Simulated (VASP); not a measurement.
Wanted: the native input for a VASP 6.6.1 run.

```yaml
Task: single point
Functional: PBE
Dispersion: D3(BJ)
Potentials_or_basis: VASP PAW PBE potentials, release 64 (Sn_d, S, Se)
Cutoff: 520 eV
k_mesh: 12 × 12 × 1
Occupations: gaussian, width 0.01 eV
Spin: no spin polarisation
Dipole_correction: yes
Further_INCAR_settings: ALGO = Fast; EDIFF = 1e-06; NBANDS = 20
```

The structure of SnSeS lies in POSCAR:

```
SnSeS
1.0
    3.6702597330      0.0000000000      0.0000000000
   -1.8351298665      3.1785381672      0.0000000000
    0.0000000000      0.0000000000     32.0000000000
Sn S Se
1 1 1
Direct
    0.0000000000      0.0000000000      0.5016723239
    0.3333333333      0.6666666667      0.5512420327
    0.3333333333      0.6666666667      0.4470856434
```

The cell was built by a generator and needn't be a form met in nature.

The input as run:

INCAR

```
PREC = Accurate
ENCUT = 520
EDIFF = 1E-6
ISMEAR = 0
SIGMA = 0.01
LREAL = False
LASPH = True
NELM = 100
ALGO = Fast
ISIF = 2
LWAVE = False
LCHARG = True
LDIPOL = True
IDIPOL = 3
DIPOL = 0.5 0.5 0.500
GGA = PE
IVDW = 12
LELF = True
LVHAR = True
LVACPOTAV = True
NBANDS = 20
```

KPOINTS

```
regular mesh
0
Gamma
  12 12 1
```

Potentials or basis: VASP PAW PBE potentials, release 64 (Sn_d, S, Se).

Command:

```bash
$ cat potpaw_PBE.64/Sn_d/POTCAR potpaw_PBE.64/S/POTCAR potpaw_PBE.64/Se/POTCAR > POTCAR
$ mpirun -np 1 vasp_std > vasp.out
```

Results of the run:

- Largest force: 0.015 eV/Å
- Band gap on the k mesh: 0.16 eV, indirect (least direct gap 0.61 eV)
- Dispersion energy per atom: -0.245 eV
- Ionisation potential of the upper face: 5.90 eV

Caveat: spin-orbit coupling is left out, which moves the levels of the heavy elements.

Wall time 4.2 min on 1 thread of AMD EPYC 7R13 Processor (Zen 3), on a shared host, peak memory 0.52 GiB.
